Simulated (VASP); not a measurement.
**ScAl$_{3}$ (space group I4/mmm): computed properties**

These are r2SCAN meta-GGA, VASP's PBE PAW potentials (set 64) (plane waves; VASP 6.6.1) values and carry that method's errors.

For ScAl₃, the space group comes out as I4/mmm (139) and the cell is a = 4.003 Å, b = 4.003 Å, c = 8.771 Å, α = 90.00°, β = 90.00°, γ = 90.00°. The volume per atom is 17.56 Å³/atom. The band gap (over mesh and band path) is none (metal, semimetal or under 0.01 eV) and the density comes out as 2.98 g/cm³.

```xyz
4
Lattice="-2.0013 2.0013 4.3854 2.0013 -2.0013 4.3854 2.0013 2.0013 -4.3854" Properties=species:S:1:pos:R:3 pbc="T T T"
Sc     0.0000     4.0026     0.0000
Al     0.0000     2.0013     2.1927
Al     2.0013     0.0000     2.1927
Al     2.0013     2.0013     0.0000
```

The structure comes from a computed database's ScAl3 entry (I4/mmm); how it stands against other phases isn't given here. It was relaxed first. Symmetry was kept, so distortions that lower it aren't found.
